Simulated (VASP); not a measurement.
All values below come from exact exchange on PBE orbitals, VASP's PBE PAW potentials (set 64) (plane waves; VASP).

VASP ran on this input.

### POSCAR
```
BP
1.0
  0.0000000000   2.2700000000   2.2700000000
  2.2700000000   0.0000000000   2.2700000000
  2.2700000000   2.2700000000   0.0000000000
B P
1 1
Direct
  0.0000000000   0.0000000000   0.0000000000
  0.2500000000   0.2500000000   0.2500000000
```

### KPOINTS
```
Automatic mesh
0
Gamma
6 6 6
0 0 0
```

### INCAR
```
SYSTEM = BP
PREC = Normal
ENCUT = 500
EDIFF = 1E-8
NELM = 1
ALGO = Eigenval
LREAL = .FALSE.
LASPH = .TRUE.
ISMEAR = 0
SIGMA = 0.01
GGA = PE
LWAVE = .FALSE.
LCHARG = .FALSE.
AEXX = 1.0
ALDAC = 0.0
AGGAC = 0.0
LHFCALC = .TRUE.
PRECFOCK = Normal
ISYM = 3
```

POTCAR, in this order: B_GW P_GW (PBE.64 set). Program: vasp_std. Read from the step before: WAVECAR.

The resulting files:

File OUTCAR:
```
 ion  position               nearest neighbor table
   1  0.000  0.000  0.000-   2 1.97   2 1.97   2 1.97   2 1.97
   2  0.250  0.250  0.250-   1 1.97   1 1.97   1 1.97   1 1.97
  LATTYP: Found a face centered cubic cell.
 ALAT       =     4.5400000000
 Subroutine PRICEL returns:
 Original cell was already a primitive cell.
 Subroutine GETGRP returns: Found 24 space group operations
The static configuration has the point symmetry T_d .
The dynamic configuration has the point symmetry T_d .
 Subroutine INISYM returns: Found 24 space group operations
 Subroutine IBZKPT returns following result:
 Found     16 irreducible k-points:

 Following reciprocal coordinates:
            Coordinates               Weight
  0.000000  0.000000  0.000000      1.000000
  0.166667  0.000000  0.000000      8.000000
  0.333333  0.000000  0.000000      8.000000
  0.500000  0.000000  0.000000      4.000000
  0.166667  0.166667  0.000000      6.000000
  0.333333  0.166667  0.000000     24.000000
  0.500000  0.166667  0.000000     24.000000
 -0.333333  0.166667  0.000000     24.000000
 -0.166667  0.166667  0.000000     12.000000
...
```

**OSZICAR**
```
       N       E                     dE             d eps       ncg     rms          rms(c)
EIG:   1    -0.209216633539E+02   -0.20922E+02    0.00000E+00     0   0.000E+00
   1 F= -.20921663E+02 E0= -.20921663E+02  d E =-.312833E-15
```

File OUTCAR:
```
------------------------ aborting loop because EDIFF is reached ----------------------------------------
  volume of cell :       23.39
      direct lattice vectors                 reciprocal lattice vectors
     0.000000000  2.270000000  2.270000000    -0.220264317  0.220264317  0.220264317
     2.270000000  0.000000000  2.270000000     0.220264317 -0.220264317  0.220264317
     2.270000000  2.270000000  0.000000000     0.220264317  0.220264317 -0.220264317
  FREE ENERGIE OF THE ION-ELECTRON SYSTEM (eV)
  ---------------------------------------------------
  free  energy   TOTEN  =       -20.9216633539 eV

  energy  without entropy=      -20.9216633539  energy(sigma->0) =      -20.92166335

  exchange ACFDT corr.  =        -0.00000000  see jH, gK, PRB 81, 115126
```
(Selected blocks of OUTCAR.)

The energy is the exact-exchange (Hartree–Fock) energy on fixed PBE orbitals and holds no correlation energy. It is for one 6×6×6 mesh, with no test of convergence in k-points.

The compound is BP in the zinc blende structure. The cell was not relaxed at this level.
